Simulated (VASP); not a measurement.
Method: PBE GGA, VASP's PBE PAW potentials (set 64) (plane waves; VASP).

Input for VASP

**INCAR**
```
SYSTEM = ZrN
PREC = Accurate; ENCUT = 600; LREAL = .FALSE.
LASPH = .TRUE.
EDIFF = 1E-7; NELM = 100; ALGO = Normal
LMAXMIX = 4
ISMEAR = 1; SIGMA = 0.1
GGA = PE
IBRION = 2; NSW = 30; ISIF = 2
EDIFFG = -0.01
LWAVE = .FALSE.; LCHARG = .FALSE.
```

**POSCAR**
```
ZrN
1.0
  0.0000000000   2.2978447759   2.2978447759
  2.2518878804   0.0000000000   2.2978447759
  2.2518878804   2.2978447759   0.0000000000
Zr N
1 1
Direct
  0.0000000000   0.0000000000   0.0000000000
  0.5000000000   0.5000000000   0.5000000000
```

### KPOINTS
```
kpoints
0
Gamma
  12 12 12
0 0 0
```

POTCAR, in this order: Zr_sv N (PBE.64 set). Program: vasp_std.

The run wrote:

### OSZICAR
```
       N       E                     dE             d eps       ncg     rms          rms(c)
DAV:   1     0.142382025034E+03    0.14238E+03   -0.10380E+04  3912   0.158E+03
DAV:   2    -0.158116777484E+02   -0.15819E+03   -0.15014E+03  4564   0.396E+02
DAV:   3    -0.235106067624E+02   -0.76989E+01   -0.75682E+01  5420   0.856E+01
DAV:   4    -0.238180276559E+02   -0.30742E+00   -0.30719E+00  5424   0.151E+01
DAV:   5    -0.238230497761E+02   -0.50221E-02   -0.50215E-02  5228   0.185E+00    0.229E+01
DAV:   6    -0.204372391657E+02    0.33858E+01   -0.17426E+01  4844   0.349E+01    0.943E+00
DAV:   7    -0.203818855641E+02    0.55354E-01   -0.11757E+00  5252   0.899E+00    0.660E+00
DAV:   8    -0.203697730494E+02    0.12113E-01   -0.21722E-01  4636   0.440E+00    0.112E+00
DAV:   9    -0.203612021461E+02    0.85709E-02   -0.64292E-02  5100   0.168E+00    0.455E-01
DAV:  10    -0.203609734009E+02    0.22875E-03   -0.39005E-03  4576   0.728E-01    0.196E-01
DAV:  11    -0.203609693446E+02    0.40563E-05   -0.31297E-04  4748   0.192E-01    0.313E-02
DAV:  12    -0.203609653438E+02    0.40008E-05   -0.69607E-06  4936   0.310E-02    0.727E-03
DAV:  13    -0.203609653834E+02   -0.39637E-07   -0.26706E-07  4240   0.589E-03
   1 F= -.20360965E+02 E0= -.20361032E+02  d E =-.203610E+02
```

File OUTCAR:
```
------------------------ aborting loop because EDIFF is reached ----------------------------------------
  FORCE on cell =-STRESS in cart. coord.  units (eV):
  Direction    XX          YY          ZZ          XY          YZ          ZX
  --------------------------------------------------------------------------------------
  Total        1.8809492      0.2659495      0.2659495      0.0000000      0.0000000     -0.0000000
  in kB      126.7271042     17.9180840     17.9180840      0.0000000      0.0000000     -0.0000000
  external PRESSURE =      54.1877574 kB  Pullay stress =       0.0000000 kB
  volume of cell :       23.78
      direct lattice vectors                 reciprocal lattice vectors
     0.000000000  2.297844776  2.297844776    -0.222035921  0.217595203  0.217595203
     2.251887880  0.000000000  2.297844776     0.222035921 -0.217595203  0.217595203
     2.251887880  2.297844776  0.000000000     0.222035921  0.217595203 -0.217595203
  FREE ENERGIE OF THE ION-ELECTRON SYSTEM (eV)
  ---------------------------------------------------
  free  energy   TOTEN  =       -20.3609653834 eV

  energy  without entropy=      -20.3611652386  energy(sigma->0) =      -20.36103200

 reached required accuracy - stopping structural energy minimisation
```
(Selected blocks of OUTCAR.)

The compound is ZrN in the rock salt structure. This cell was strained or had an atom moved on purpose. The electron count is odd and the run is not spin-polarised, which forces a metal.
